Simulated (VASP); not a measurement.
**VASP inputs for YSb (rocksalt)**

INCAR

```
IBRION = -1
NBANDS = 27
LREAL = .FALSE.
LWAVE = .FALSE.
LASPH = .TRUE.
PREC = Accurate
ISMEAR = -1
LCHARG = .FALSE.
SIGMA = 0.02
GGA_COMPAT = .FALSE.
LSORBIT = .TRUE.
NSW = 0
EDIFF = 1E-7
ENCUT = 520
GGA = PE
MAGMOM = 0.0 0.0 0.0 0.0 0.0 0.0
NELM = 120
ISIF = 2
```

KPOINTS

```
KPOINTS created by Atomic Simulation Environment
0
Gamma
8 8 8
0 0 0
```

KPOINTS_OPT

```
special points
6
Reciprocal
0.0000000000 0.0000000000 0.0000000000 1
0.5000000000 0.0000000000 0.5000000000 1
0.5000000000 0.2500000000 0.7500000000 1
0.3750000000 0.3750000000 0.7500000000 1
0.5000000000 0.5000000000 0.5000000000 1
0.6250000000 0.2500000000 0.6250000000 1
```

POSCAR

```
Y  Sb
 1.0000000000000000
     0.0000000000000000    3.1049348275000002    3.1049348275000002
     3.1049348275000002    0.0000000000000000    3.1049348275000002
     3.1049348275000002    3.1049348275000002    0.0000000000000000
 Y   Sb
   1   1
Cartesian
  0.0000000000000000  0.0000000000000000  0.0000000000000000
  3.1049348274999997  3.1049348274999997  3.1049348274999997
```

VASP ran with the recommended PBE PAW datasets (16 valence electrons in the cell).

Task: Estimate the main results of this run.

Result: gap between bands v and c -1.40 eV (bands overlap: a metal); least direct gap 0.10 eV.

Band v is the last that the valence electrons fill when counted band by band, and c is the next. Levels in eV from the top of v:

```json
{"point": "Γ", "v−2": "0.00", "v": "0.00", "c": "0.10", "c+2": "0.10"}
{"point": "X", "v−2": "-1.93", "v": "-1.51", "c": "-1.40", "c+2": "1.50"}
{"point": "W", "v−2": "-3.29", "v": "-3.12", "c": "1.28", "c+2": "1.38"}
{"point": "K", "v−2": "-3.54", "v": "-2.29", "c": "0.06", "c+2": "2.11"}
{"point": "L", "v−2": "-2.87", "v": "-2.62", "c": "1.87", "c+2": "1.89"}
```
